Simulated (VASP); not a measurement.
# BaHg (Fm-3m) in VASP: notebook, part 2 of 2

VASP 6.6.1.

## (4) Relaxation of cell and atoms, r2SCAN, target pressure 10 GPa, at which the enthalpy is minimised

Input file POSCAR:

```
BaHg
1.0
    0.0000000000      3.4000000000      3.4000000000
    3.4000000000      0.0000000000      3.4000000000
    3.4000000000      3.4000000000      0.0000000000
Ba Hg
1 1
Direct
    0.0000000000      0.0000000000      0.0000000000
    0.5000000000      0.5000000000      0.5000000000
```

Input file INCAR.step1:

```
SYSTEM = BaHg
ALGO = Normal
EDIFF = 1E-5
EDIFFG = -0.005
ENCUT = 550
GGA = PE
GGA_COMPAT = .False.
IBRION = 2
ISIF = 3
ISMEAR = -1
LASPH = .True.
LCHARG = .False.
LREAL = .False.
LWAVE = .True.
NELM = 120
NELMIN = 4
NSW = 100
PREC = Accurate
SIGMA = 0.05
```

Input file INCAR.step2:

```
SYSTEM = BaHg
ALGO = Normal
EDIFF = 1E-7
EDIFFG = -0.03
ENCUT = 550
GGA_COMPAT = .False.
IBRION = 2
ISIF = 3
ISMEAR = -1
ISTART = 1
LASPH = .True.
LCHARG = .False.
LMIXTAU = .True.
LREAL = .False.
LWAVE = .False.
METAGGA = R2SCAN
NELM = 120
NELMIN = 4
NSW = 80
PREC = Accurate
PSTRESS = 100.0
SIGMA = 0.05
```

Input file KPOINTS:

```
k-points
0
Gamma
  5 5 5
  0 0 0
```

Potentials or basis: VASP PAW PBE potentials, release 64 (Ba_sv, Hg_sv_GW).

The run is started by

```sh
cat potpaw_PBE.64/Ba_sv/POTCAR potpaw_PBE.64/Hg_sv_GW/POTCAR > POTCAR
cp INCAR.step1 INCAR
mpirun -np 1 vasp_std > vasp.out
cp INCAR.step2 INCAR
mpirun -np 1 vasp_std > vasp.out
```

OUTCAR:

```text
SYSTEM = BaHg
   EDIFF = 1E-7
   EDIFFG = -0.03
   ENCUT = 550
   IBRION = 2
   ISIF = 3
   ISMEAR = -1
   ISTART = 1
   LASPH = .True.
   LREAL = .False.
   METAGGA = R2SCAN
   NELM = 120
   NELMIN = 4
   NSW = 80
   PREC = Accurate
   PSTRESS = 100.0

 ion  position               nearest neighbor table
   1  0.000  0.000  0.000-   2 3.40   2 3.40   2 3.40   2 3.40   2 3.40   2 3.40
   2  0.500  0.500  0.500-   1 3.40   1 3.40   1 3.40   1 3.40   1 3.40   1 3.40

  LATTYP: Found a face centered cubic cell.
 ALAT       =     6.8000000000

  Lattice vectors:

 A1 = (   0.0000000000,   3.4000000000,   3.4000000000)
 A2 = (   3.4000000000,   0.0000000000,   3.4000000000)
 A3 = (   3.4000000000,   3.4000000000,   0.0000000000)

Analysis of symmetry for initial positions (statically):
=====================================================================
[... 149 lines left out ...]

 number of electron      30.0000001 magnetization

 Free energy of the ion-electron system (eV)
  ---------------------------------------------------
  ext. energy  EPLUGINS =         0.00000000
  ---------------------------------------------------
  free energy    TOTEN  =       -76.48849660 eV

  energy without entropy =      -76.46306623  energy(sigma->0) =      -76.47578142

 E-fermi :   3.5103     XC(G=0):  -9.3660

 val. band max:        3.4691655124   @ k =  -0.4000   0.4000   0.0000
 cond. band min:       3.5974393946   @ k =  -0.4000   0.4000   0.2000
 fundamental gap:      0.1282738822
 Fermi energy:         3.5102538383
[... 520 lines left out ...]
--------------------------------------- Ionic step        3  -------------------------------------------

 number of electron      29.9999998 magnetization

 Free energy of the ion-electron system (eV)
  ---------------------------------------------------
  ext. energy  EPLUGINS =         0.00000000
  ---------------------------------------------------
  free energy    TOTEN  =       -76.05349516 eV

  energy without entropy =      -76.01701009  energy(sigma->0) =      -76.03525262

 E-fermi :   4.5737     XC(G=0): -10.1092

 val. band max:        4.4936458506   @ k =  -0.4000   0.4000   0.0000
 cond. band min:       4.6032407257   @ k =  -0.4000   0.4000   0.0000
 fundamental gap:      0.1095948751
 Fermi energy:         4.5736866510
[... 251 lines left out ...]
  energy  without entropy=      -76.0170100945  energy(sigma->0) =      -76.03525262

  enthalpy is  TOTEN    =       -71.8653752337 eV   P V=        4.1881199216

 reached required accuracy - stopping structural energy minimisation
```

OSZICAR.step1:

```text
N       E                     dE             d eps       ncg     rms          rms(c)
DAV:   1     0.354097317493E+03    0.35410E+03   -0.18703E+04   460   0.173E+03
DAV:   2     0.411783239784E+02   -0.31292E+03   -0.29072E+03   391   0.630E+02
DAV:   3    -0.992257386600E+00   -0.42171E+02   -0.41189E+02   565   0.188E+02
DAV:   4    -0.294695279131E+01   -0.19547E+01   -0.19093E+01   512   0.438E+01
[... 77 lines left out ...]
       N       E                     dE             d eps       ncg     rms          rms(c)
DAV:   1    -0.286995497146E+01   -0.10933E-03   -0.27966E-03   438   0.966E-01    0.754E-02
DAV:   2    -0.286984772527E+01    0.10725E-03   -0.47614E-04   475   0.343E-01    0.180E-02
DAV:   3    -0.286984385644E+01    0.38688E-05   -0.17028E-05   199   0.689E-02    0.949E-03
DAV:   4    -0.286984322474E+01    0.63170E-06   -0.10693E-05   199   0.315E-02
  10 F= -.28698432E+01 E0= -.28579429E+01  d E =-.730676E-04
```

Run time: 7.3 min. Hardware: 1 thread of Intel Xeon Platinum 8375C at 2.90GHz (Ice Lake), shared host; peak memory 0.28 GiB.

Results:

- Free energy: -76.0535 eV
- Relaxed volume: 33.55 Å³/atom
- Relaxed cell: a = 4.561 Å, b = 4.561 Å, c = 4.561 Å, α = 60.00°, β = 60.00°, γ = 60.00°
- Space group after relaxing (to 0.1 Å): Fm-3m (No. 225)
- Energy change on relaxing (the run minimises the enthalpy): +217.5 meV/atom
- Ionic steps: 3
- Pressure after relaxing: 9.9 GPa
- Band gap on the k mesh: zero (bands 15 and 16 overlap by 2.40 eV)

Step by step:
| step | energy change (eV) | largest force (eV/Å) | pressure (GPa) | volume (Å³) |
| --- | --- | --- | --- | --- |
| 1 | 0.0000 | 0.0000 | 2.88 | 78.61 |
| 2 | 0.9844 | 0.0000 | 16.51 | 60.35 |
| 3 | 0.4350 | 0.0000 | 9.94 | 67.10 |

Final structure:
```yaml
crystal:
  lattice:
    - [0.00000, 3.22527, 3.22527]
    - [3.22527, 0.00000, 3.22527]
    - [3.22527, 3.22527, 0.00000]
  atoms:
    - { symbol: Ba, position: [0.00000, 0.00000, 0.00000] }
    - { symbol: Hg, position: [0.50000, 0.50000, 0.50000] }
```

Caveat: the cell is relaxed towards a set pressure, so the run minimises the enthalpy, not the energy; the PAW data sets were made with another functional, which shifts forces and pressure a little; spin-orbit coupling is left out, which moves the levels of the heavy elements.

## (5) Relaxation of cell and atoms, r2SCAN, target pressure 20 GPa, at which the enthalpy is minimised

POSCAR is that of step 4.

Input file INCAR.step1:

```
PREC = Accurate
ENCUT = 550
ISMEAR = -1
SIGMA = 0.05
LREAL = F
LASPH = T
NELM = 120
GGA = PE
ALGO = Normal
EDIFF = 1E-5
LWAVE = T
LCHARG = F
GGA_COMPAT = F
IBRION = 2
ISIF = 3
EDIFFG = -0.005
NELMIN = 4
NSW = 100
```

Input file INCAR.step2:

```
PREC = Accurate
ENCUT = 550
EDIFF = 1E-7
ISMEAR = -1
SIGMA = 0.05
LREAL = F
LASPH = T
NELM = 120
ALGO = Normal
ISIF = 3
LWAVE = F
LCHARG = F
METAGGA = R2SCAN
LMIXTAU = T
IBRION = 2
NSW = 80
EDIFFG = -0.03
PSTRESS = 200.0
ISTART = 1
GGA_COMPAT = F
NELMIN = 4
```

Input file KPOINTS:

```
Automatic mesh
0
Gamma
  5 5 5
```

The run is started by

```sh
cat potpaw_PBE.64/Ba_sv/POTCAR potpaw_PBE.64/Hg_sv_GW/POTCAR > POTCAR
cp INCAR.step1 INCAR
mpirun -np 1 vasp_std > vasp.out
cp INCAR.step2 INCAR
mpirun -np 1 vasp_std > vasp.out
```

Run time: 8.9 min. Hardware: 1 thread of AMD EPYC 9R45 (Zen 5), shared host; peak memory 0.26 GiB.

It converged, with:

```yaml
Free_energy: -75.1964 eV
Relaxed_volume: 28.82 Å³/atom
Relaxed_cell: a = 4.336 Å, b = 4.336 Å, c = 4.336 Å, α = 60.00°, β = 60.00°, γ = 60.00°
Space_group_after_relaxing_to_0.1_Å: Fm-3m (No. 225)
Energy_change_on_relaxing_the_run_minimises_the_enthalpy: +646.1 meV/atom
Ionic_steps: 5
Pressure_after_relaxing: 20.1 GPa
Band_gap_on_the_k_mesh: zero (bands 15 and 16 overlap by 2.64 eV)
```

Step by step:
```
step  energy change (eV)  largest force (eV/Å)  pressure (GPa)  volume (Å³)
   1              0.0000                0.0000            2.88        78.61
   2              6.4079                0.0000           91.48        39.85
   3              1.0856                0.0000           17.63        59.40
   4              1.2046                0.0000           19.00        58.36
   5              1.2921                0.0000           20.06        57.64
```

Final structure:
```
CELL_PARAMETERS angstrom
0.00000 3.06602 3.06602
3.06602 0.00000 3.06602
3.06602 3.06602 0.00000
ATOMIC_POSITIONS crystal
Ba 0.00000 0.00000 0.00000
Hg 0.50000 0.50000 0.50000
```

Levels at points of the mesh, in eV from the Fermi level:
| k point | band 13 | band 14 | band 15 | band 16 | band 17 | band 18 |
| --- | --- | --- | --- | --- | --- | --- |
| (0.00, 0.00, 0.00) | -9.08 | -7.38 | 2.54 | 2.54 | 2.54 | 4.68 |

Caveat: the cell is relaxed towards a set pressure, so the run minimises the enthalpy, not the energy; the volume moved by over 15 % at a fixed basis, so the end points are rough; the PAW data sets were made with another functional, which shifts forces and pressure a little; spin-orbit coupling is left out, which moves the levels of the heavy elements.

## (6) Relaxation of cell and atoms, r2SCAN, target pressure 30 GPa, at which the enthalpy is minimised

POSCAR is that of step 5.

Input file INCAR.step1:

```
SYSTEM = BaHg
PREC = Accurate
ENCUT = 550
ISMEAR = -1
SIGMA = 0.05
LREAL = .False.
LASPH = .True.
NELM = 120
GGA = PE
ALGO = Normal
EDIFF = 1E-5
LWAVE = .True.
LCHARG = .False.
GGA_COMPAT = .False.
IBRION = 2
ISIF = 3
EDIFFG = -0.005
NELMIN = 4
NSW = 100
```

Input file INCAR.step2:

```
SYSTEM = BaHg
PREC = Accurate
ENCUT = 550
EDIFF = 1E-7
ISMEAR = -1
SIGMA = 0.05
LREAL = .False.
LASPH = .True.
NELM = 120
ALGO = Normal
ISIF = 3
LWAVE = .False.
LCHARG = .False.
METAGGA = R2SCAN
LMIXTAU = .True.
IBRION = 2
NSW = 80
EDIFFG = -0.03
PSTRESS = 300.0
ISTART = 1
GGA_COMPAT = .False.
NELMIN = 4
```

Input file KPOINTS:

```
regular mesh
0
Gamma
  5 5 5
  0 0 0
```

Potentials or basis: VASP PAW PBE potentials, release 64 (Ba_sv, Hg_sv_GW).

The run is started by

```sh
cat potpaw_PBE.64/Ba_sv/POTCAR potpaw_PBE.64/Hg_sv_GW/POTCAR > POTCAR
cp INCAR.step1 INCAR
mpirun -np 1 vasp_std > vasp.out
cp INCAR.step2 INCAR
mpirun -np 1 vasp_std > vasp.out
```

OUTCAR:

```text
SYSTEM = BaHg
   PREC = Accurate
   ENCUT = 550
   EDIFF = 1E-7
   ISMEAR = -1
   LREAL = .False.
   LASPH = .True.
   NELM = 120
   ISIF = 3
   METAGGA = R2SCAN
   IBRION = 2
   NSW = 80
   EDIFFG = -0.03
   PSTRESS = 300.0
   ISTART = 1
   NELMIN = 4

 ion  position               nearest neighbor table
   1  0.000  0.000  0.000-   2 3.40   2 3.40   2 3.40   2 3.40   2 3.40   2 3.40
   2  0.500  0.500  0.500-   1 3.40   1 3.40   1 3.40   1 3.40   1 3.40   1 3.40

  LATTYP: Found a face centered cubic cell.
 ALAT       =     6.8000000000

  Lattice vectors:

 A1 = (   0.0000000000,   3.4000000000,   3.4000000000)
 A2 = (   3.4000000000,   0.0000000000,   3.4000000000)
 A3 = (   3.4000000000,   3.4000000000,   0.0000000000)

Analysis of symmetry for initial positions (statically):
[... 158 lines left out ...]

  energy without entropy =      -76.46306623  energy(sigma->0) =      -76.47578142

 E-fermi :   3.5103     XC(G=0):  -9.3660

 val. band max:        3.4691655146   @ k =  -0.4000   0.4000   0.0000
 cond. band min:       3.5974393978   @ k =  -0.4000   0.4000   0.2000
 fundamental gap:      0.1282738833
 Fermi energy:         3.5102538417
[... 554 lines left out ...]
  energy  without entropy=      -75.1642122640  energy(sigma->0) =      -75.17829109

  enthalpy is  TOTEN    =       -64.4048192278 eV   P V=       10.7875506974

[... ionic steps 4 to 15 ...]

--------------------------------------- Ionic step       16  -------------------------------------------

 number of electron      30.0000002 magnetization

------------------------ aborting loop because EDIFF is reached ----------------------------------------
[... 71 lines left out ...]
--------------------------------------- Ionic step       18  -------------------------------------------

 number of electron      30.0000002 magnetization

 Free energy of the ion-electron system (eV)
  ---------------------------------------------------
  ext. energy  EPLUGINS =         0.00000000
  ---------------------------------------------------
  free energy    TOTEN  =       -74.43869407 eV

  energy without entropy =      -74.41821340  energy(sigma->0) =      -74.42845373

 E-fermi :   6.5240     XC(G=0): -11.3436

 val. band max:        6.4859893640   @ k =  -0.4000   0.4000   0.0000
 cond. band min:       6.6431357153   @ k =  -0.4000   0.2000   0.0000
 fundamental gap:      0.1571463513
 Fermi energy:         6.5240190339
[... 251 lines left out ...]
  energy  without entropy=      -74.4182133975  energy(sigma->0) =      -74.42845373

  enthalpy is  TOTEN    =       -64.5692230392 eV   P V=        9.8694710288

 reached required accuracy - stopping structural energy minimisation
```

OUTCAR.step1:

```text
SYSTEM = BaHg
   PREC = Accurate
   ENCUT = 550
   ISMEAR = -1
   LREAL = .False.
   LASPH = .True.
   NELM = 120
   GGA = PE
   EDIFF = 1E-5
   IBRION = 2
   ISIF = 3
   EDIFFG = -0.005
[... 371 lines left out ...]
 cond. band min:       2.8973890244   @ k =  -0.4000   0.4000   0.2000
 fundamental gap:      0.1408306440
 Fermi energy:         2.8090692190

 k-point     1 :       0.0000    0.0000    0.0000
  band No.  band energies     occupation
      1    -112.9218      2.00000
      2     -61.2447      2.00000
      3     -61.2447      2.00000
      4     -61.2447      2.00000
      5     -26.0371      2.00000
      6     -11.1583      2.00000
[... 238 lines left out ...]
  FREE ENERGIE OF THE ION-ELECTRON SYSTEM (eV)
  ---------------------------------------------------
  free  energy   TOTEN  =        -2.8698432283 eV

  energy  without entropy=       -2.8460425362  energy(sigma->0) =       -2.85794288

 reached required accuracy - stopping structural energy minimisation
```

Wall time 19 min (1 thread of AMD EPYC 9R45 (Zen 5), shared host); peak memory 0.29 GiB.

What came out:

```
Free energy                                                : -74.4387 eV
Relaxed volume                                             : 26.35 Å³/atom
Relaxed cell                                               : a = 4.209 Å, b = 4.209 Å, c = 4.209 Å, α = 60.00°, β = 60.00°, γ = 60.00°
Space group after relaxing (to 0.1 Å)                      : Fm-3m (No. 225)
Energy change on relaxing (the run minimises the enthalpy) : +1024.9 meV/atom
Ionic steps                                                : 18
Pressure after relaxing                                    : 29.9 GPa
Band gap on the k mesh                                     : zero (bands 15 and 16 overlap by 2.87 eV)
```

Step by step:
| step | energy change (eV) | largest force (eV/Å) | pressure (GPa) | volume (Å³) |
| --- | --- | --- | --- | --- |
| 1 | 0.0000 | 0.0000 | 2.88 | 78.61 |
| 2 | 27.5557 | 0.0000 | 469.62 | 24.61 |
| 3 | 1.2961 | 0.0000 | 20.11 | 57.61 |
| 4 | 1.5840 | 0.0000 | 23.78 | 55.50 |
| 5 | 2.0972 | 0.0000 | 30.49 | 52.46 |
| 6 | 2.0122 | 0.0000 | 29.37 | 52.91 |
| 7 | 2.0142 | 0.0000 | 29.39 | 52.90 |
| 8 | 2.0203 | 0.0000 | 29.47 | 52.87 |
| 9 | 2.0203 | 0.0000 | 29.47 | 52.87 |
| 10 | 2.0205 | 0.0000 | 29.48 | 52.87 |
| 11 | 2.0209 | 0.0000 | 29.48 | 52.87 |
| 12 | 2.0216 | 0.0000 | 29.49 | 52.86 |
| 13 | 2.0231 | 0.0000 | 29.51 | 52.85 |
| 14 | 2.0260 | 0.0000 | 29.55 | 52.84 |
| 15 | 2.0319 | 0.0000 | 29.62 | 52.81 |
| 16 | 2.0437 | 0.0000 | 29.78 | 52.74 |
| 17 | 2.0676 | 0.0000 | 30.66 | 52.61 |
| 18 | 2.0498 | 0.0000 | 29.86 | 52.71 |

Final structure:
```yaml
crystal:
  lattice:
    - [0.00000, 2.97590, 2.97590]
    - [2.97590, 0.00000, 2.97590]
    - [2.97590, 2.97590, 0.00000]
  atoms:
    - { symbol: Ba, position: [0.00000, 0.00000, 0.00000] }
    - { symbol: Hg, position: [0.50000, 0.50000, 0.50000] }
```

Caveat: the cell is relaxed towards a set pressure, so the run minimises the enthalpy, not the energy; the volume moved by over 15 % at a fixed basis, so the end points are rough; the PAW data sets were made with another functional, which shifts forces and pressure a little; spin-orbit coupling is left out, which moves the levels of the heavy elements.

## (7) The runs side by side

| task | cell | gap on the mesh (eV) | pressure (GPa) |
| --- | --- | --- | --- |
| relaxation of cell and atoms | relaxed from a = 4.808 Å, angles 60.0°, 2 atoms | none | -0.1 |
| single point | a = 4.319 Å, angles 60.0°, 2 atoms | none | 21.1 |
| relaxation of cell and atoms | relaxed to 10 GPa from a = 4.808 Å, angles 60.0°, 2 atoms | none | 9.9 |
| relaxation of cell and atoms | relaxed to 20 GPa from a = 4.808 Å, angles 60.0°, 2 atoms | none | 20.1 |
| relaxation of cell and atoms | relaxed to 30 GPa from a = 4.808 Å, angles 60.0°, 2 atoms | none | 29.9 |

Alike in all rows: level r2SCAN; potentials or basis VASP PAW PBE potentials, release 64 (Ba_sv, Hg_sv_GW); no spin polarisation; k mesh 5 × 5 × 5; cutoff (eV) 550; smearing fermi-dirac 0.05 eV.

Caveats: the PAW data sets were made with another functional, which shifts forces and pressure a little; spin-orbit coupling is left out, which moves the levels of the heavy elements; the cell is relaxed towards a set pressure, so the run minimises the enthalpy, not the energy (at least some runs); the volume moved by over 15 % at a fixed basis, so the end points are rough (at least some runs); the cell stands under pressure (at least some runs).

Total energies depend on the potentials used, so only differences within one code and one set of settings carry meaning.
